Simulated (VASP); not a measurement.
# GdSi2 (P6/mmm) in VASP: a series of runs

GdSi2 is run at these levels: PBEsol; tasks: single point.

Everything below comes from runs of VASP 6.6.1. Logs are shortened: lines on timing, memory, paths and dates and some standing lists are left out, and cuts for length are marked.

## 1. The cell of the first run

It takes space group P6/mmm (No. 191, hexagonal). The conventional cell has a = 4.003 Å, b = 4.003 Å, c = 3.875 Å, α = 90.00°, β = 90.00°, γ = 120.00°. Within 4.1 Å of Gd (site symmetry 6/mmm) lie 12 Si at 3.02 Å and 8 Gd at 3.88 to 4.00 Å. Within 3.1 Å of Si (site symmetry -6m2) lie 3 Si at 2.31 Å and 6 Gd at 3.02 Å.

## 2. Single point, PBEsol, collinear spin, ferromagnetic start (17.93 Å³/atom)

Input file INCAR:

```
  PREC = Accurate
  ENCUT = 520
  EDIFF = 1E-6
  ISMEAR = 0
  SIGMA = 0.05
  LREAL = False
  LASPH = True
  NELM = 150
  ALGO = Normal
  ISIF = 2
  LWAVE = False
  LCHARG = False
  ISPIN = 2
  MAGMOM = 7.49 0 0
  LORBIT = 11
  LMAXMIX = 6
  GGA = PS
  NBANDS = 24
```

Input file KPOINTS:

```
Automatic mesh
0
Gamma
  10 10 8
```

Input file POSCAR:

```
GdSi2
1.0
    4.0031134148      0.0000000000      0.0000000000
   -2.0015567074      3.4667979115      0.0000000000
    0.0000000000      0.0000000000      3.8750588496
Gd Si
1 2
Direct
    0.0000000000      0.0000000000      0.0000000000
    0.3333333333      0.6666666667      0.5000000000
    0.6666666667      0.3333333333      0.5000000000
```

Potentials or basis: VASP PAW PBE potentials, release 64 (Gd, Si).

The run is started by

```sh
$ cat potpaw_PBE.64/Gd/POTCAR potpaw_PBE.64/Si/POTCAR > POTCAR
$ mpirun -np 1 vasp_std > vasp.out
```

OUTCAR:

```text
PREC = Accurate
   ENCUT = 520
   EDIFF = 1E-6
   ISMEAR = 0
   LREAL = False
   LASPH = True
   NELM = 150
   ISIF = 2
   ISPIN = 2
   LORBIT = 11
   GGA = PS

 ion  position               nearest neighbor table
   1  0.000  0.000  0.000-   2 3.02   3 3.02   2 3.02   3 3.02   3 3.02   3 3.02   2 3.02   2 3.02
                             3 3.02   3 3.02   2 3.02   2 3.02
   2  0.333  0.667  0.500-   3 2.31   3 2.31   3 2.31   1 3.02   1 3.02   1 3.02   1 3.02   1 3.02
                             1 3.02
   3  0.667  0.333  0.500-   2 2.31   2 2.31   2 2.31   1 3.02   1 3.02   1 3.02   1 3.02   1 3.02
                             1 3.02

  LATTYP: Found a hexagonal cell.
 ALAT       =     4.0031134148
 C/A-ratio  =     0.9680112573

  Lattice vectors:

 A1 = (   4.0031134148,   0.0000000000,   0.0000000000)
 A2 = (  -2.0015567074,   3.4667979115,   0.0000000000)
 A3 = (   0.0000000000,   0.0000000000,   3.8750588496)

Analysis of symmetry for initial positions (statically):
=====================================================================
 Subroutine PRICEL returns:
 Original cell was already a primitive cell.

 Routine SETGRP: Setting up the symmetry group for a
 hexagonal supercell.

 Subroutine GETGRP returns: Found 24 space group operations
 (whereof 24 operations were pure point group operations)
 out of a pool of 24 trial point group operations.

The static configuration has the point symmetry D_6h.

Analysis of symmetry for dynamics (positions and initial velocities):
=====================================================================
 Subroutine PRICEL returns:
 Original cell was already a primitive cell.

 Routine SETGRP: Setting up the symmetry group for a
 hexagonal supercell.

 Subroutine GETGRP returns: Found 24 space group operations
 (whereof 24 operations were pure point group operations)
 out of a pool of 24 trial point group operations.

The dynamic configuration has the point symmetry D_6h.

Analysis of structural, dynamic, and magnetic symmetry:
=====================================================================
 Subroutine PRICEL returns:
 Original cell was already a primitive cell.

 Routine SETGRP: Setting up the symmetry group for a
 hexagonal supercell.

 Subroutine GETGRP returns: Found 24 space group operations
 (whereof 24 operations were pure point group operations)
 out of a pool of 24 trial point group operations.

The overall configuration has the point symmetry D_6h.

 Subroutine INISYM returns: Found 24 space group operations
 (whereof 24 operations are pure point group operations),
 and found     1 'primitive' translations

----------------------------------------------------------------------------------------

                                     Primitive cell

  volume of cell :      53.7780

  direct lattice vectors                    reciprocal lattice vectors
     4.003113415  0.000000000  0.000000000     0.249805563  0.144225309  0.000000000
    -2.001556707  3.466797912  0.000000000     0.000000000  0.288450618  0.000000000
     0.000000000  0.000000000  3.875058850     0.000000000  0.000000000  0.258060597

  length of vectors
     4.003113415  4.003113415  3.875058850     0.288450618  0.288450618  0.258060597

  position of ions in fractional coordinates (direct lattice)
     0.000000000  0.000000000  0.000000000
     0.333333333  0.666666667  0.500000000
     0.666666667  0.333333333  0.500000000

  ion indices of the primitive-cell ions
   primitive index   ion index
                 1           1
                 2           2
                 3           3

----------------------------------------------------------------------------------------

 KPOINTS: Automatic mesh

Automatic generation of k-mesh.
 Grid dimensions read from file:
 generate k-points for:   10   10    8

 Generating k-lattice:

  Cartesian coordinates                     Fractional coordinates (reciprocal lattice)
     0.024980556  0.014422531  0.000000000     0.100000000 -0.000000000  0.000000000
     0.000000000  0.028845062  0.000000000     0.000000000  0.100000000  0.000000000
     0.000000000  0.000000000  0.032257575     0.000000000  0.000000000  0.125000000

  Length of vectors
     0.028845062  0.028845062  0.032257575

  Shift w.r.t. Gamma in fractional coordinates (k-lattice)
     0.000000000  0.000000000  0.000000000

 Subroutine IBZKPT returns following result:
 ===========================================

 Found     70 irreducible k-points:

 Following reciprocal coordinates:
            Coordinates               Weight
  0.000000  0.000000  0.000000      1.000000
  0.100000  0.000000  0.000000      6.000000
  0.200000  0.000000  0.000000      6.000000
  0.300000  0.000000  0.000000      6.000000
  0.400000 -0.000000  0.000000      6.000000
  0.500000  0.000000  0.000000      3.000000
[... 16 lines left out ...]
  0.300000  0.100000  0.125000     24.000000
  0.400000  0.100000  0.125000     24.000000
 [... further k-points ...]
   k-points           NKPTS =     70   k-points in BZ     NKDIM =     70   number of bands    NBANDS=     24
   number of dos      NEDOS =    301   number of ions     NIONS =      3
   total plane-waves  NPLWV =  27000
   dimension x,y,z NGX =    30 NGY =   30 NGZ =   30
   dimension x,y,z NGXF=    60 NGYF=   60 NGZF=   60
   ions per type =               1   2
   NGX,Y,Z   is equivalent  to a cutoff of  12.46, 12.46, 12.87 a.u.
   NGXF,Y,Z  is equivalent  to a cutoff of  24.92, 24.92, 25.74 a.u.
 SYSTEM =  unknown system
   PREC   = accura    normal or accurate (medium, high low for compatibility)
   ISTART =      0    job   : 0-new  1-cont  2-samecut
   ICHARG =      2    charge: 1-file 2-atom 10-const
   ISPIN  =      2    spin polarized calculation?
   LNONCOLLINEAR =      F non collinear calculations
   LSORBIT =      F    spin-orbit coupling
   LASPH  =      T    aspherical Exc in radial PAW
   ENCUT  =  520.0 eV  38.22 Ry    6.18 a.u.   7.44  7.44  7.21*2*pi/ulx,y,z
   NELM   =    150;   NELMIN=  2; NELMDL= -5     # of ELM steps
   EDIFF  = 0.1E-05   stopping-criterion for ELM
   LREAL  =      F    real-space projection
   EDIFFG = 0.1E-04   stopping-criterion for IOM
   NSW    =      0    number of steps for IOM
   IBRION =     -1    ionic relax: 0-MD 1-quasi-New 2-CG
   NFREE  =      0    steps in history (QN), initial steepest desc. (CG)
   ISIF   =      2    stress and relaxation
   ISYM   =      2    0-nonsym 1-usesym 2-fastsym
   POTIM  = 0.5000    time-step for ionic-motion
   TEBEG  =    0.0;   TEEND  =   0.0 temperature during run
   PSTRESS=    0.0 pullay stress
   NELECT =      26.0000    total number of electrons
   NUPDOWN=      -1.0000    fix difference up-down
   EMIN   =  10.00;   EMAX   =-10.00  energy-range for DOS
   EFERMI =   0.00;   METHOD = LEGACY
   ISMEAR =     0;   SIGMA  =   0.05  broadening in eV -4-tet -1-fermi 0-gaus
   EFERMI_NEDOS =   21; number of points for ismear=-14 and -15
   IALGO  =     38    algorithm
   IMIX   =      4    mixing-type and parameters
     AMIX     =   0.40;   BMIX     =  1.00
     AMIX_MAG =   1.60;   BMIX_MAG =  1.00
  volume/ion in A,a.u.               =      17.93       120.97
  Fermi-wavevector in a.u.,A,eV,Ry     =   1.284885  2.428081 22.462271  1.650930
  Thomas-Fermi vector in A             =   2.417052
   LORBIT       =     11    0 simple, 1 ext, 2 COOP (PROOUT), +10 PAW based schemes
   GGA     = PS    functional components
   LHFCALC =     F    Hartree Fock is set to
   AEXX    =    0.0000 exact exchange contribution
   IVDW    =     0    specifies the selected vdW correction
   LEPSILON=     F    determine dielectric tensor
   LRPA    =     F    only Hartree local field effects (RPA)
 spin polarized calculation
 Gauss-broadening in eV      SIGMA  =   0.05
  energy-cutoff  :      520.00
  volume of cell :       53.78
 maximum number of plane-waves:      1472
 NGX is ok and might be reduce to    30
   NGX = 15   NGY = 15   NGZ = 15

 number of electron      26.0000006 magnetization       6.5467994

 Free energy of the ion-electron system (eV)
  ---------------------------------------------------
  ext. energy  EPLUGINS =         0.00000000
  ---------------------------------------------------
  free energy    TOTEN  =       -25.48712395 eV

  energy without entropy =      -25.48545321  energy(sigma->0) =      -25.48628858

 E-fermi :   7.3230     XC(G=0): -11.2899

 val. band max:        7.3105312306   @ k =   0.4000   0.1000   0.5000
 cond. band min:       7.3270535678   @ k =   0.2000   0.0000   0.3750
 fundamental gap:      0.0165223372
 Fermi energy:         7.3230074514

 spin component 1

 k-point     1 :       0.0000    0.0000    0.0000
  band No.  band energies     occupation
      1     -37.2205      1.00000
      2     -14.6929      1.00000
      3     -14.6296      1.00000
      4     -14.6296      1.00000
      5      -4.9887      1.00000
      6       3.1852      1.00000
[... 637 lines left out ...]
     23      14.0012      0.00000
     24      15.3288      0.00000

 [... further k-points ...]

 spin component 2

 k-point     1 :       0.0000    0.0000    0.0000
  band No.  band energies     occupation
      1     -34.1959      1.00000
      2     -12.5843      1.00000
      3     -12.4961      1.00000
      4     -12.4961      1.00000
      5      -5.0491      1.00000
      6       3.7523      1.00000
[... 637 lines left out ...]
     23      14.3741      0.00000
     24      15.7952      0.00000

 [... further k-points ...]

------------------------ aborting loop because EDIFF is reached ----------------------------------------

  FORCE on cell =-STRESS in cart. coord.  units (eV):
  Direction    XX          YY          ZZ          XY          YZ          ZX
  --------------------------------------------------------------------------------------
  -------------------------------------------------------------------------------------
  Total        1.4272273      1.4272273      1.3889014      0.0000000      0.0000000      0.0000000
  in kB       42.5205631     42.5205631     41.3787402      0.0000000      0.0000000      0.0000000
  external PRESSURE =      42.1399555 kB  Pullay stress =       0.0000000 kB

 VOLUME and BASIS-vectors are now :
 -----------------------------------------------------------------------------
  energy-cutoff  :      520.00
  volume of cell :       53.78
      direct lattice vectors                 reciprocal lattice vectors
     4.003113415  0.000000000  0.000000000     0.249805563  0.144225309  0.000000000
    -2.001556707  3.466797912  0.000000000     0.000000000  0.288450618  0.000000000
     0.000000000  0.000000000  3.875058850     0.000000000  0.000000000  0.258060597

 POSITION                                       TOTAL-FORCE (eV/Angst)
 -----------------------------------------------------------------------------------
      0.00000      0.00000      0.00000        -0.000000      0.000000      0.000000
     -0.00000      2.31120      1.93753        -0.000000      0.000000     -0.000000
      2.00156      1.15560      1.93753         0.000000      0.000000      0.000000
 -----------------------------------------------------------------------------------
    total drift:                                0.000000     -0.000000      0.000000

  FREE ENERGIE OF THE ION-ELECTRON SYSTEM (eV)
  ---------------------------------------------------
  free  energy   TOTEN  =       -25.4871239509 eV

  energy  without entropy=      -25.4854532068  energy(sigma->0) =      -25.48628858

 total charge

# of ion       s       p       d       f       tot
--------------------------------------------------
    1        2.019   5.586   0.636   7.050  15.292
    2        0.750   0.951   0.000   0.000   1.701
    3        0.750   0.951   0.000   0.000   1.701
--------------------------------------------------
tot          3.519   7.487   0.636   7.050  18.693

 magnetization (x)

# of ion       s       p       d       f       tot
--------------------------------------------------
    1       -0.007  -0.075   0.045   6.694   6.658
    2       -0.021  -0.039   0.000   0.000  -0.059
    3       -0.021  -0.039   0.000   0.000  -0.059
--------------------------------------------------
tot         -0.048  -0.152   0.045   6.694   6.540
```

Run time: 7.3 min. Hardware: 1 thread of Intel Xeon 6975P-C (Granite Rapids), shared host; peak memory 0.3 GiB.

What came out:

```yaml
Free_energy: -25.4871 eV
Pressure: 4.2 GPa
Net_moment: 6.55 μB per cell
Site_moments: Gd +6.66; Si -0.06 μB
Valence_electrons_inside_the_program's_atomic_spheres: Gd 15.29; Si 1.70
```

Levels at points of the mesh, in eV from the Fermi level:
Spin up:
```csv
k point,band 12,band 13,band 14,band 15,band 16,band 17,band 18,band 19,band 20,band 21
"(0.00, 0.00, 0.00)",-3.96,-3.57,-3.57,-1.67,-1.61,-0.62,1.52,1.52,2.78,2.78
"(0.50, 0.00, 0.00)",-3.96,-3.96,-3.29,-2.82,-2.50,1.48,1.62,3.10,3.18,3.67
"(0.00, 0.00, 0.50)",-3.97,-3.96,-2.15,-2.15,-1.34,-1.34,0.41,0.46,0.46,2.94
"(0.50, 0.00, 0.50)",-3.98,-3.97,-3.94,-3.55,-2.82,0.22,3.90,4.05,4.55,4.74
```
Spin down:
```csv
k point,band 6,band 7,band 8,band 9,band 10,band 11,band 12,band 13,band 14,band 15
"(0.00, 0.00, 0.00)",-3.57,-3.57,-1.98,-1.41,-1.34,0.32,0.32,0.97,0.97,1.24
"(0.50, 0.00, 0.00)",-8.94,-3.89,-2.72,-2.42,0.18,0.83,1.01,1.12,1.15,1.16
"(0.00, 0.00, 0.50)",-6.09,-2.76,-2.76,-1.17,-1.17,0.23,0.49,0.89,0.89,0.90
"(0.50, 0.00, 0.50)",-7.61,-4.72,-3.43,-2.71,-0.25,1.02,1.03,1.08,1.12,1.16
```

Caveat: the cell stands under pressure; the PAW data sets were made with another functional, which shifts forces and pressure a little; spin-orbit coupling is left out, which moves the levels of the heavy elements; semilocal functionals describe open f shells poorly, which spoils levels, moments and volumes. The state reached can hang on the start; a lower one may exist.

## 3. Single point, PBEsol, collinear spin, ferromagnetic start (18.30 Å³/atom)

This run uses another cell than the first one, of 18.30 Å³/atom.

Input file INCAR:

```
SYSTEM = GdSi2
  PREC = Accurate
  ENCUT = 520
  EDIFF = 1E-6
  ISMEAR = 0
  SIGMA = 0.05
  LREAL = .FALSE.
  LASPH = .TRUE.
  NELM = 150
  ALGO = Normal
  ISIF = 2
  LWAVE = .FALSE.
  LCHARG = .TRUE.
  ISPIN = 2
  MAGMOM = 7.49 0 0
  LORBIT = 11
  LMAXMIX = 6
  GGA = PS
  LELF = .TRUE.
  LVHAR = .TRUE.
  NBANDS = 24
```

Input file KPOINTS:

```
Automatic mesh
0
G
  10 10 8
  0 0 0
```

Input file POSCAR:

```
GdSi2
1.0
    4.0255771970      0.0000000000      0.0000000000
   -2.0127885985      3.4862521175      0.0000000000
    0.0000000000      0.0000000000      3.9117637289
Gd Si
1 2
Direct
    0.0000000000      0.0000000000      0.0000000000
    0.3333333333      0.6666666667      0.5000000000
    0.6666666667      0.3333333333      0.5000000000
```

Potentials or basis: VASP PAW PBE potentials, release 64 (Gd, Si).

The run is started by

```sh
$ cat potpaw_PBE.64/Gd/POTCAR potpaw_PBE.64/Si/POTCAR > POTCAR
$ mpirun -np 1 vasp_std > vasp.out
```

Wall time 5.8 min (1 thread of Intel Xeon 6975P-C (Granite Rapids), shared host); peak memory 0.3 GiB.

It converged, with:

```yaml
Free_energy: -25.5082 eV
Pressure: 2.0 GPa
Net_moment: 6.54 μB per cell
Site_moments: Gd +6.66; Si -0.06 μB
Valence_electrons_inside_the_program's_atomic_spheres: Gd 15.27; Si 1.69
```

Stress tensor (GPa, compression positive):
```
2.06 0.00 0.00
0.00 2.06 0.00
0.00 0.00 1.98
```

Levels at points of the mesh, in eV from the Fermi level:
Spin up:
```csv
k point,band 14,band 15,band 16,band 17,band 18,band 19
"(0.00, 0.00, 0.00)",-3.50,-1.66,-1.61,-0.70,1.50,1.50
"(0.50, 0.00, 0.00)",-3.31,-2.75,-2.47,1.41,1.61,2.97
"(0.00, 0.00, 0.50)",-2.15,-2.15,-1.28,-1.28,0.27,0.50
"(0.50, 0.00, 0.50)",-3.98,-3.48,-2.82,0.16,3.80,4.00
```
Spin down:
```tsv
k point	band 6	band 7	band 8	band 9	band 10	band 11	band 12	band 13	band 14	band 15
(0.00, 0.00, 0.00)	-3.51	-3.51	-2.01	-1.38	-1.36	0.31	0.31	0.94	0.94	1.19
(0.50, 0.00, 0.00)	-8.86	-3.87	-2.66	-2.40	0.16	0.81	0.97	1.08	1.11	1.12
(0.00, 0.00, 0.50)	-6.02	-2.73	-2.73	-1.11	-1.11	0.09	0.49	0.87	0.93	0.93
(0.50, 0.00, 0.50)	-7.59	-4.65	-3.36	-2.70	-0.28	0.98	1.00	1.04	1.08	1.12
```

Caveat: the PAW data sets were made with another functional, which shifts forces and pressure a little; spin-orbit coupling is left out, which moves the levels of the heavy elements; semilocal functionals describe open f shells poorly, which spoils levels, moments and volumes. The state reached can hang on the start; a lower one may exist.

(Part 1 of 2 ends here.)
